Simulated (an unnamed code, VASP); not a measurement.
## GaAs in two plane-wave programs

Aim: how closely do two programs agree when they are given the same cell, functional and k mesh? The cell is taken from a series of runs on this material, whose earlier steps may have relaxed, scaled, displaced or heated it; both programs get it as it stands.

Program: the unnamed code. Level of theory: plane waves, with VASP 6.6.1 beside it; r2SCAN. Results are calculated unless marked as measured.

### Step 1. The starting structure

It takes space group P6_3mc (No. 186, hexagonal). The conventional cell has a = 4.000 Å, b = 4.000 Å, c = 13.064 Å, α = 90.00°, β = 90.00°, γ = 120.00°. As has 4 Ga at 2.45 Å nearest. Nearest to As lie 4 Ga at 2.45 Å. Nearest to Ga lie 4 As at 2.45 Å. Nearest to Ga lie 4 As at 2.45 Å. Farther neighbours are not listed.

Structure file:

```xyz
8
Lattice="4.0000 0.0000 0.0000 -2.0000 3.4641 0.0000 0.0000 0.0000 13.0639" Properties=species:S:1:pos:R:3 pbc="T T T"
As    2.0000    1.1547    2.4495
As    2.0000    3.4641    5.7155
As    0.0000    2.3094    8.9815
As    2.0000    3.4641   12.2474
Ga    2.0000    1.1547    0.0000
Ga    2.0000    3.4641    3.2660
Ga    0.0000    2.3094    6.5320
Ga    2.0000    3.4641    9.7980
```

### Step 2. VASP: relaxation of cell and atoms, r2SCAN

The relaxed volume is the usual yardstick between codes: in a stiff, nearly cubic crystal its relative difference is about their pressure difference at one cell divided by the bulk modulus.

Lines of VASP's logs that name or quote its potential files are left out.

INCAR

```
SYSTEM = GaAs
PREC = Accurate
ENCUT = 550
EDIFF = 1E-07
NELM = 120
ISMEAR = -1
SIGMA = 0.02
LREAL = .FALSE.
ALGO = Normal
METAGGA = R2SCAN
LASPH = .TRUE.
NBANDS = 44
LORBIT = 11
LWAVE = .FALSE.
LCHARG = .FALSE.
ISIF = 3
IBRION = 2
NSW = 80
EDIFFG = -0.005
GGA_COMPAT = .FALSE.
NELMIN = 4
EFERMI = MIDGAP
LMIXTAU = .TRUE.
KPAR = 2
```

POSCAR

```
GaAs
1.0
    4.0000000000      0.0000000000      0.0000000000
   -2.0000000000      3.4641016200      0.0000000000
    0.0000000000      0.0000000000     13.0639452900
As Ga
4 4
Direct
    0.6666666567      0.3333333233      0.1875000000
    0.9999999900      0.9999999900      0.4375000000
    0.3333333233      0.6666666567      0.6875000000
    0.9999999900      0.9999999900      0.9375000000
    0.6666666567      0.3333333233      0.0000000000
    0.9999999900      0.9999999900      0.2500000000
    0.3333333233      0.6666666567      0.5000000000
    0.9999999900      0.9999999900      0.7500000000
```

KPOINTS

```
Automatic mesh
0
Gamma
10 10 3
0 0 0
```

Potentials, in the order of the species: As and Ga_d (PBE family, release 64).

On the command line:

```console
$ mpirun -np 2 vasp_std
```

Numbers of over 12 decimals in the logs are rounded to 6 here.

The log of the run:

```text
[banner, memory and clock lines left out]
running    2 mpi-ranks, on    1 nodes
 distrk:  each k-point on    1 cores,    2 groups
 distr:  one band on    1 cores,    1 groups

 POSCAR found type information on POSCAR AsGa
 POSCAR found :  2 types and       8 ions
|                                                                             |
|               ----> ADVICE to this user running VASP <----                  |
|                                                                             |
|     You enforced a specific xc type in the INCAR file but a different       |
|     [... a line on the potential file left out ...]
|     I HOPE YOU KNOW WHAT YOU ARE DOING!                                     |
|                                                                             |

 LDA part: xc-table for (None), standard interpolation
 POSCAR, INCAR and KPOINTS ok, starting setup
 FFT: planning ... GRIDC
 FFT: planning ... GRID_SOFT
 FFT: planning ... GRID
 WAVECAR not read
 entering main loop
       N       E                     dE             d eps       ncg     rms          rms(c)
DAV:   1     0.572115773211E+03    0.57212E+03   -0.34832E+04  2540   0.248E+03
DAV:   2    -0.560398213826E+01   -0.57772E+03   -0.56251E+03  2584   0.621E+02
DAV:   3    -0.109785911831E+03   -0.10418E+03   -0.10002E+03  2908   0.184E+02
DAV:   4    -0.116285386260E+03   -0.64995E+01   -0.64486E+01  2956   0.450E+01
DAV:   5    -0.116493508350E+03   -0.20812E+00   -0.20745E+00  3076   0.796E+00    0.647E+00
DAV:   6    -0.114042871939E+03    0.24506E+01   -0.19725E+00  3456   0.172E+01    0.367E+00
DAV:   7    -0.107699595571E+03    0.63433E+01   -0.11060E+00  2644   0.522E+00    0.143E+00
DAV:   8    -0.111527550224E+03   -0.38280E+01   -0.11467E+00  2588   0.508E+00    0.735E-01
DAV:   9    -0.108370103618E+03    0.31574E+01   -0.42158E-01  2588   0.470E+00    0.399E-01
DAV:  10    -0.108149253067E+03    0.22085E+00   -0.30050E-01  2536   0.426E+00    0.219E-01
DAV:  11    -0.108173673021E+03   -0.24420E-01   -0.39785E-02  3188   0.227E+00    0.171E-01
DAV:  12    -0.108168658053E+03    0.50150E-02   -0.27552E-03  2932   0.565E-01    0.168E-01
DAV:  13    -0.108125246365E+03    0.43412E-01   -0.11948E-02  2604   0.774E-01    0.739E-02
DAV:  14    -0.108136746104E+03   -0.11500E-01   -0.42024E-03  3256   0.545E-01    0.157E-01
[...]
DAV:  24    -0.108177848863E+03   -0.57359E-06   -0.45552E-07  2824   0.892E-03    0.252E-03
DAV:  25    -0.108177848999E+03   -0.13666E-06   -0.51511E-07  2816   0.735E-03    0.155E-03
DAV:  26    -0.108177847632E+03    0.13673E-05   -0.70842E-07  2432   0.749E-03    0.706E-04
DAV:  27    -0.108177846636E+03    0.99560E-06   -0.24363E-07  2024   0.519E-03    0.256E-04
DAV:  28    -0.108177846777E+03   -0.14004E-06   -0.28111E-08  1404   0.277E-03    0.278E-04
DAV:  29    -0.108177846453E+03    0.32372E-06   -0.16391E-08  1380   0.163E-03    0.186E-04
DAV:  30    -0.108177846649E+03   -0.19635E-06   -0.41140E-09  1368   0.957E-04    0.987E-05
DAV:  31    -0.108177846593E+03    0.56581E-07   -0.29175E-09  1372   0.788E-04
   1 F= -.10817785E+03 E0= -.10817785E+03  d E =-.108178E+03
[... from here on, the cycles between the ionic steps are left out ...]
   2 F= -.10818098E+03 E0= -.10818098E+03  d E =-.313499E-02
   3 F= -.10818131E+03 E0= -.10818131E+03  d E =-.346700E-02
   4 F= -.10818131E+03 E0= -.10818131E+03  d E =-.346296E-02
   5 F= -.10818180E+03 E0= -.10818180E+03  d E =-.492300E-03
   6 F= -.10818184E+03 E0= -.10818184E+03  d E =-.532453E-03
   7 F= -.10818185E+03 E0= -.10818185E+03  d E =-.539406E-03
 curvature:  -0.72 expect dE=-0.102E-04 dE for cont linesearch -0.251E-09
 trial: gam= 0.00860 g(F)=  0.137E-04 g(S)=  0.544E-06 ort = 0.540E-06 (trialstep = 0.103E+01)
 search vector abs. value=  0.143E-04
 bond charge predicted
       N       E                     dE             d eps       ncg     rms          rms(c)
DAV:   1    -0.108181853915E+03   -0.48806E-05   -0.12726E-03  2764   0.177E-01    0.101E-02
DAV:   2    -0.108181858820E+03   -0.49053E-05   -0.52010E-05  3464   0.643E-02    0.552E-03
DAV:   3    -0.108181859066E+03   -0.24611E-06   -0.41070E-06  2984   0.336E-02    0.212E-03
DAV:   4    -0.108181859266E+03   -0.19993E-06   -0.12111E-06  2620   0.198E-02    0.466E-04
DAV:   5    -0.108181859319E+03   -0.53358E-07   -0.60978E-07  2572   0.882E-03
   8 F= -.10818186E+03 E0= -.10818186E+03  d E =-.103562E-04
 trial-energy change:   -0.000010  1 .order   -0.000009   -0.000015   -0.000004
 step:   1.2145(harm=  1.3649)  dis= 0.00043  next Energy=  -108.181860 (dE=-0.107E-04)
 reached required accuracy - stopping structural energy minimisation
```

OUTCAR, selected parts (step 2):

```text
ion  position               nearest neighbor table
   1  0.667  0.333  0.188-   5 2.45   6 2.45   6 2.45   6 2.45
   2  1.000  1.000  0.438-   6 2.45   7 2.45   7 2.45   7 2.45
   3  0.333  0.667  0.688-   7 2.45   8 2.45   8 2.45   8 2.45
   4  1.000  1.000  0.938-   8 2.45   5 2.45   5 2.45   5 2.45
   5  0.667  0.333  0.000-   1 2.45   4 2.45   4 2.45   4 2.45
   6  1.000  1.000  0.250-   2 2.45   1 2.45   1 2.45   1 2.45
   7  0.333  0.667  0.500-   3 2.45   2 2.45   2 2.45   2 2.45
   8  1.000  1.000  0.750-   4 2.45   3 2.45   3 2.45   3 2.45

  LATTYP: Found a hexagonal cell.
 ALAT       =     4.0000000000
 C/A-ratio  =     3.2659863225

 Subroutine GETGRP returns: Found 12 space group operations
 (whereof  6 operations were pure point group operations)

The static configuration has the point symmetry C_3v.
 The point group associated with its full space group is C_6v.

 Found     28 irreducible k-points:

   k-points           NKPTS =     28   k-points in BZ     NKDIM =     28   number of bands    NBANDS=     44

   dimension x,y,z NGX =    32 NGY =   32 NGZ =  100
   dimension x,y,z NGXF=    64 NGYF=   64 NGZF=  200

   ENCUT  =  550.0 eV  40.42 Ry    6.36 a.u.   7.65  7.65 24.98*2*pi/ulx,y,z

   NELECT =      72.0000    total number of electrons

 k-points in reciprocal lattice and weights: Automatic mesh
   0.00000000  0.00000000  0.00000000       0.003
   0.10000000 -0.00000000  0.00000000       0.020
   0.20000000 -0.00000000  0.00000000       0.020
   0.30000000 -0.00000000  0.00000000       0.020
   0.40000000 -0.00000000  0.00000000       0.020
   0.50000000 -0.00000000  0.00000000       0.010
   0.10000000  0.10000000  0.00000000       0.020
   0.20000000  0.10000000  0.00000000       0.040
   0.30000000  0.10000000  0.00000000       0.040
[...]
0.40000000  0.20000000  0.33333333       0.040
   0.30000000  0.30000000  0.33333333       0.040

 average (electrostatic) potential at core
       1 -54.9805       2 -54.9910       3 -54.9805       4 -54.9910       5 -71.3272
       6 -71.3234       7 -71.3272       8 -71.3234

 E-fermi :   4.1216

 k-point     1 :       0.0000    0.0000    0.0000
  band No.  band energies     occupation
    ...
     32       2.9700      2.00000
     33       2.9700      2.00000
     34       3.5556      2.00000
     35       3.6525      2.00000
     36       3.6525      2.00000
     37       4.5906      0.00000
     38       4.8542      0.00000
     39       5.3103      0.00000
     40       5.6212      0.00000
     41       7.5627      0.00000
    ...

 k-point     2 :       0.1000   -0.0000    0.0000
  band No.  band energies     occupation
    ...
     32       2.4971      2.00000
     33       2.7401      2.00000
     34       2.7728      2.00000
     35       3.4154      2.00000
     36       3.5194      2.00000
     37       5.4971      0.00000
     38       5.6368      0.00000
     39       6.0066      0.00000
     40       6.3382      0.00000
     41       7.4843      0.00000
    ...

 k-point     3 :       0.2000   -0.0000    0.0000
  band No.  band energies     occupation
    ...
     32       1.7331      2.00000
     33       2.3378      2.00000
     34       2.3431      2.00000
     35       3.0046      2.00000
     36       3.1792      2.00000
     37       5.9104      0.00000
     38       6.0690      0.00000
     39       6.2675      0.00000
     40       6.8788      0.00000
     41       7.5192      0.00000
    ...

  Total       -0.0016331     -0.0016331      0.0144278      0.0000000      0.0000000      0.0000000
  in kB       -0.0143634     -0.0143634      0.1268939      0.0000000      0.0000000      0.0000000
  external PRESSURE =       0.0327223 kB  Pullay stress =       0.0000000 kB

  energy-cutoff  :      550.00
  volume of cell :      182.17
      direct lattice vectors                 reciprocal lattice vectors
     4.001532728  0.000000000  0.000000000     0.249904241  0.144282281  0.000000000
    -2.000766364  3.465429001  0.000000000     0.000000000  0.288564561  0.000000000
     0.000000000  0.000000000 13.136730474    -0.000000000 -0.000000000  0.076122442

 POSITION                                       TOTAL-FORCE (eV/Angst)
 -----------------------------------------------------------------------------------
      2.00077      1.15514      2.46626         0.000000     -0.000000     -0.002219
      2.00077      3.46543      5.74043         0.000000     -0.000000      0.001189
     -0.00000      2.31029      9.03463        -0.000000      0.000000     -0.002219
      2.00077      3.46543     12.30879        -0.000000     -0.000000      0.001189
      2.00077      1.15514     13.13524         0.000000      0.000000      0.001043
      2.00077      3.46543      3.28943         0.000000      0.000000     -0.000013
     -0.00000      2.31029      6.56688        -0.000000     -0.000000      0.001043
      2.00077      3.46543      9.85780        -0.000000     -0.000000     -0.000013
 -----------------------------------------------------------------------------------
    total drift:                                0.000039      0.000067     -0.006209

  FREE ENERGIE OF THE ION-ELECTRON SYSTEM (eV)
  ---------------------------------------------------
  free  energy   TOTEN  =      -108.1818593192 eV

  energy  without entropy=     -108.1818593192  energy(sigma->0) =     -108.18185932

 reached required accuracy - stopping structural energy minimisation

 total charge
# of ion       s       p       d       tot
------------------------------------------
    1        1.204   1.633   0.031   2.869
    2        1.203   1.635   0.032   2.870
    3        1.204   1.633   0.031   2.869
    4        1.203   1.635   0.032   2.870
    5        0.847   0.785   9.997  11.629
    6        0.846   0.789   9.998  11.634
    7        0.847   0.785   9.997  11.629
    8        0.846   0.789   9.998  11.634
--------------------------------------------------
tot          8.201   9.685  40.118  58.004

[... 3 further parts left out ...]
```

CONTCAR:

```
GaAs
   1.00000000000000
     4.0015327279316040    0.0000000000000000    0.0000000000000000
    -2.0007663639658020    3.4654290013314140    0.0000000000000000
     0.0000000000000000    0.0000000000000000   13.1367304738446169
  As              Ga
     4     4
Direct
     0.6666666567000021    0.3333333233000033    0.1877380844271850
     0.9999999899999992    0.9999999899999992    0.4369753762000539
     0.3333333233000033    0.6666666567000021    0.6877380844271851
     0.9999999899999992    0.9999999899999992    0.9369753762000540
     0.6666666567000021    0.3333333233000033    0.9998867710984781
     0.9999999899999992    0.9999999899999992    0.2503997682742831
     0.3333333233000033    0.6666666567000021    0.4998867710984780
     0.9999999899999992    0.9999999899999992    0.7503997682742829
```

(Part 1 of 2 ends here.)

[Lines on the potential files, build, host, timing and source positions are cut from VASP's logs without a mark.]

[Logs are printed without paths, hosts, clocks, repeated set-up lines and the standing remarks that a program may print on its own settings, such as how far it seeks lower states.]

[Hosts, paths, dates, database ids (printed as entryN), source tags and the programs' standing remarks are cut or masked in the printed files.]

[VASP runs that did not converge can be left out without a line of their own.]
